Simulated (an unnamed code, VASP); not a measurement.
**One calculation of SiPbO2, two programs**

```xyz
8
Lattice="2.6124 0.0000 0.0000 -1.3062 2.2624 0.0000 0.0000 0.0000 10.0598" Properties=species:S:1:pos:R:3 pbc="T T T"
Si    1.3062    0.7541    0.8860
Si    0.0000    1.5083    5.9159
Pb    1.3062    0.7541    3.4010
Pb    0.0000    1.5083    8.4309
O     0.0000    1.5083    1.7720
O     0.0000    0.0000    0.0000
O     1.3062    0.7541    6.8019
O     0.0000    0.0000    5.0299
```

Alike in both runs: task relaxation of cell and atoms; functional PBE; k mesh 6 × 6 × 2; occupations gaussian, width 0.1 eV; no spin polarisation.

```csv
,VASP,unnamed code
version,VASP 6.6.1,unnamed code
potentials or method,"VASP PAW PBE potentials, release 64 (Si, Pb_d, O)","scalar-relativistic, plane waves, PAW"
plane-wave cutoff (eV),600,420
valence electrons in the cell,60,60
```

The unnamed code gave:

| Quantity | Value |
| --- | --- |
| gap on the k mesh at the Fermi level, each at its own relaxed structure (eV) | none |
| relaxed volume (Å³/atom) | 18.95 |
| relaxed cell length with the largest relative difference (Å) | 21.006 |
| energy change over the relaxation (meV/atom) | -3723 |

Task: Estimate VASP's values.

Result: gap on the k mesh at the Fermi level, each at its own relaxed structure (eV): none; relaxed volume (Å³/atom): 13.39; relaxed cell length with the largest relative difference (Å): 14.427; energy change over the relaxation (meV/atom): -3428.

A gap of «none» marks a metal or a gap that the smearing closes. One of these differences is far larger than is usual between the two programs; its cause wasn't traced.

Caveats: the k mesh is coarse (spacing up to 0.46 Å⁻¹), so the values aren't converged; the volume moved by over 15 % (VASP). Spin-orbit coupling is left out, which matters for the levels of Pb.

Run times:

|  | VASP | unnamed code |
| --- | --- | --- |
| wall time | not given | 9.0 min |
| run on | 1 core | 1 thread |
| processor | Intel Xeon Platinum 8488C (Sapphire Rapids) | AMD EPYC (Zen 3) |
| launch command | `mpirun -np 1 vasp_std > vasp.out` | `dft run input.yaml --threads 1 --pin off --max-ram 2560MiB --backend cpu --events-out ev --progress --plain --runs-dir out` |

Each time is that of a single run on a host shared with other jobs, which can slow it. The unnamed code's time covers its whole relaxation, of 41 steps. The unnamed code was a development build. These times show the scale of the cost.
